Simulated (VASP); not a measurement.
A 63-atom supercell of BN (zinc blende) holds Si on the B site with a neighbouring N vacancy in charge state -1. It is relaxed twice in PBE, with the total moment held at 1 and at 3 μB. The energies are then computed at these fixed geometries with HSE06 screened hybrid, VASP's PBE PAW potentials (set 64) (plane waves; VASP). Settings: PREC = Normal, LREAL = Auto, ISYM = 0, NELECT = 253.0, EDIFF = 1E-5, 400 eV cut-off, 1×1×1 Γ-centred mesh, Gaussian smearing of 0.050 eV, potentials B N Si.

The cell is charged, with a uniform compensating background. The supercell is sampled at Γ alone, which is coarse: total energies, pressure and levels can be off, energies of defects by several tenths of an eV.

**Question.** Which spin state lies lower, and by how much?

**Answer.** The state with 1 μB lies lower, by 1.59 eV.

The cell is a supercell with a defect, built from BN (zinc blende). The cell's shape comes from a PBE relaxation.
